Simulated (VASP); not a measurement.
OSZICAR of a VASP run on CsBr (CsCl type):

OSZICAR:
```
       N       E                     dE             d eps       ncg     rms          rms(c)
DAV:   1     0.920865569462E+02    0.92087E+02   -0.64567E+03   960   0.107E+03
DAV:   2    -0.871346253000E-01   -0.92174E+02   -0.86323E+02  1492   0.178E+02
DAV:   3    -0.650993032583E+01   -0.64228E+01   -0.64041E+01  1224   0.537E+01
DAV:   4    -0.656793287368E+01   -0.58003E-01   -0.57985E-01  1104   0.610E+00
DAV:   5    -0.656837428385E+01   -0.44141E-03   -0.44135E-03  1208   0.530E-01    0.174E+00
DAV:   6    -0.636754521800E+01    0.20083E+00   -0.30140E-01  1060   0.297E+00    0.989E-01
DAV:   7    -0.633356038667E+01    0.33985E-01   -0.15098E-01  1220   0.210E+00    0.507E-01
DAV:   8    -0.633421706542E+01   -0.65668E-03   -0.85679E-03  1132   0.664E-01    0.803E-02
DAV:   9    -0.633434879027E+01   -0.13172E-03   -0.13630E-03  1200   0.241E-01    0.604E-02
DAV:  10    -0.633438374187E+01   -0.34952E-04   -0.83493E-05  1148   0.726E-02    0.170E-02
DAV:  11    -0.633438815557E+01   -0.44137E-05   -0.32114E-05  1100   0.362E-02    0.449E-03
DAV:  12    -0.633438765292E+01    0.50265E-06   -0.42901E-06  1140   0.140E-02    0.100E-03
DAV:  13    -0.633438769393E+01   -0.41007E-07   -0.14342E-07   936   0.296E-03
   1 F= -.63343877E+01 E0= -.63343877E+01  d E =-.633439E+01
```

Question: Which electronic solver shows in the log?

Answer: It is blocked Davidson (ALGO = Normal, or the opening steps of other solvers). The INCAR had ALGO = Normal.

Question: Can the final energy be trusted as converged?

Answer: The calculation finished and met its thresholds. It stopped with EDIFF = 1E-7, NELM = 100, NSW = 30 and EDIFFG = -0.01 after 1 ionic step (PBEsol GGA, plane waves, VASP's PBE PAW potentials (set 64)).

The compound is CsBr in the CsCl type structure. This cell was strained or had an atom moved on purpose.
